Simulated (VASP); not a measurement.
Crystal: In2BiSb.

```
Sb Bi In
1.0
     2.21941    1.28138    7.24187
    -2.21941    1.28138    7.24187
     0.00000   -2.56276    7.24187
Sb Bi In
1 1 2
Direct
  0.99924 0.99924 0.99924
  0.50068 0.50068 0.50068
  0.62717 0.62717 0.62717
  0.12291 0.12291 0.12291
```

The cell was built by a generator and needn't be a form met in nature.

The cell isn't the ideal one: hydrostatic strain -5.7%.

Base run:

```yaml
Program: VASP 6.6.1
Functional: PBE
Potentials_or_basis: VASP PAW PBE potentials, release 64 (Sb, Bi_d, In_d)
Cutoff: 520 eV
k_mesh: 6 × 6 × 6
Occupations: fermi-dirac, width 0.02 eV
Spin: no spin polarisation
```

Its results: band gap on the k mesh none (metal or under the smearing width); pressure 12.1 GPa.

Question: The run is repeated on the same cell with these changes: functional from PBE to r2SCAN; further incar settings from ALGO = Fast; EDIFF = 1e-06; NBANDS = 31 to ALGO = Normal; EDIFF = 1e-06; NBANDS = 31. What comes out?

Answer: Band gap on the k mesh 0.04 eV, direct; pressure 10.6 GPa.

Caveats: spin-orbit coupling is left out, which moves the levels of the heavy elements (some runs); the PAW data sets were made with another functional, which shifts forces and pressure a little (some runs); spin-orbit coupling is left out, which as a rule narrows the gap of such compounds by several tenths of an eV (some runs).

Wall times with 4 atoms in the input: PBE single point, 3.8 min; r2SCAN single point, 9.8 min. They ran on one MPI rank of Intel Xeon 6975P-C (Granite Rapids). Launch command: `mpirun -np 1 vasp_std > vasp.out`. The times give a sense of scale, and aren't a controlled comparison. The hosts were shared with other jobs.
